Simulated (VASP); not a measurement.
A convergence study with VASP on ZnO (wurtzite): one setting is varied, all else stays as given below, so the limit is that of these other settings. Each run relaxes cell and ions from the cell shown.

```
CELL_PARAMETERS angstrom
      1.62500    -2.81458     0.00000
      1.62500     2.81458     0.00000
      0.00000     0.00000     5.21000
ATOMIC_POSITIONS crystal
  Zn 0.66667 0.33333 0.50000
  Zn 0.33333 0.66667 0.00000
  O  0.66667 0.33333 0.88200
  O  0.33333 0.66667 0.38200
```

These are LDA (Ceperley-Alder, Perdew-Zunger), VASP's LDA PAW potentials (set 64) (plane waves; VASP) values and carry that method's errors. The tightest run used: 700 eV cut-off, 12×12×7 Γ-centred mesh, Gaussian smearing of 0.050 eV, potentials Zn O.

Task: The settings run are 2×2×1 mesh; 3×3×2 mesh; 4×4×2 mesh; 5×5×3 mesh; 6×6×3 mesh; 7×7×4 mesh; 8×8×4 mesh; 9×9×5 mesh; 10×10×6 mesh; 11×11×6 mesh; 12×12×7 mesh. From which on does the relaxed volume stay within 0.1 Å³/atom of the tightest run?

Result: From 3×3×2 mesh on: it is off by 0.012 there and by no more than 0.1 in any finer run, while 2×2×1 mesh is off by 0.907. On that coarsest mesh the cell left wurtzite and collapsed into flat, h-BN-like layers with Zn and O in one plane, so its volume is that of another structure.
```csv
setting,relaxed volume (Å³/atom),E (eV/atom),irreducible k-points,difference judged (Å³/atom)
2×2×1 mesh,10.504,-5.2694,2,0.907
3×3×2 mesh,11.423,-5.2604,6,0.012
4×4×2 mesh,11.409,-5.2859,8,0.002
5×5×3 mesh,11.410,-5.2914,10,0.001
6×6×3 mesh,11.409,-5.2926,14,0.002
7×7×4 mesh,11.411,-5.2932,24,0.000
8×8×4 mesh,11.410,-5.2933,30,0.001
9×9×5 mesh,11.410,-5.2934,36,0.000
10×10×6 mesh,11.411,-5.2935,56,0.000
11×11×6 mesh,11.411,-5.2935,64,0.000
12×12×7 mesh,11.411,-5.2935,76,0.000
```

Left out are rungs that failed or repeat a setting and relaxations that didn't move; long series are thinned to 24 rows.

The compound is ZnO, started in the wurtzite structure, which all runs but the 2×2×1 one keep.
